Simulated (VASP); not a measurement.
SiS2 (space group I-42d): the band gap from VASP (plane waves, PAW) at several levels of theory. Gaps are without spin-orbit coupling. Each level names its cell: its own relaxed one, PBE's, or the starting one. A gap is the smallest over the k-mesh and a band path; hybrids may have named points in place of the path, and GW has the mesh alone.

```
level              band gap (eV)
-----------------  -------------
PBEsol (own cell)           2.95
r2SCAN (own cell)           3.55
```

The cell of the PBEsol (own cell) run:

```cif
data_S4Si2
_chemical_formula_sum 'Si2 S4'
_space_group_name_H-M_alt 'P 1'
_space_group_IT_number 1
_cell_length_a 5.78915
_cell_length_b 5.78915
_cell_length_c 5.78915
_cell_angle_alpha 123.026
_cell_angle_beta 123.026
_cell_angle_gamma 84.834
loop_
_space_group_symop_operation_xyz
  'x, y, z'
loop_
_atom_site_label
_atom_site_type_symbol
_atom_site_fract_x
_atom_site_fract_y
_atom_site_fract_z
_atom_site_occupancy
Si1 Si 0.75000 0.25000 0.50000 1
Si2 Si 0.00000 0.00000 0.00000 1
S1 S 0.09908 0.12500 0.47408 1
S2 S 0.87500 0.34908 0.97408 1
S3 S 0.65092 0.62500 0.52592 1
S4 S 0.37500 0.90092 0.02592 1
```

Only levels that ran to the end are used. Left out are those held back, those with too coarse a band path, GW runs whose mesh misses a band edge, hybrids' fits of cells that aren't cubic and levels without matching references; a question may draw on a part of the rest.

The structure comes from a computed database's SiS2 entry (I-42d); how it stands against other phases isn't given here.
